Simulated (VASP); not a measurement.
OSZICAR of a VASP run on NaCl (space group Fm-3m):

File OSZICAR:
```
       N       E                     dE             d eps       ncg     rms          rms(c)
DAV:   1     0.731710275452E+02    0.73171E+02   -0.57043E+03   220   0.862E+02
DAV:   2    -0.132794940291E+01   -0.74499E+02   -0.70150E+02   245   0.229E+02
DAV:   3    -0.682275011052E+01   -0.54948E+01   -0.54750E+01   262   0.658E+01
DAV:   4    -0.691697324348E+01   -0.94223E-01   -0.94176E-01   252   0.964E+00
DAV:   5    -0.691906457167E+01   -0.20913E-02   -0.20912E-02   265   0.134E+00    0.223E+00
DAV:   6    -0.674058262206E+01    0.17848E+00   -0.34728E-01   247   0.408E+00    0.171E+00
DAV:   7    -0.672872836333E+01    0.11854E-01   -0.89529E-02   259   0.209E+00    0.112E+00
DAV:   8    -0.673365410090E+01   -0.49257E-02   -0.82039E-03   232   0.997E-01    0.228E-01
DAV:   9    -0.673360563657E+01    0.48464E-04   -0.16736E-04   262   0.130E-01
   1 F= -.67336056E+01 E0= -.67336056E+01  d E =-.295251E-20
```

Which electronic solver shows in the log?

It is blocked Davidson (ALGO = Normal, or the opening steps of other solvers). The INCAR had ALGO = Normal.

Can the final energy be trusted as converged?

Self-consistency was reached. It stopped with EDIFF = 1E-04, NELM = 100 (PBE GGA, plane waves, VASP's PBE PAW potentials (set 64)).

The structure comes from a computed database's NaCl entry; how it stands against other phases isn't given here. The cell was not relaxed at this level. The k-mesh is coarse (spacing up to 0.50 per Å, 2π included), so the numbers may not be converged in it. The run is one of a series of settings (EDIFF = 1E-04, KPOINTS 4×4×4 Γ-centred mesh shifted by (0.5, 0.5, 0.5) against the base run), some of them coarse on purpose.
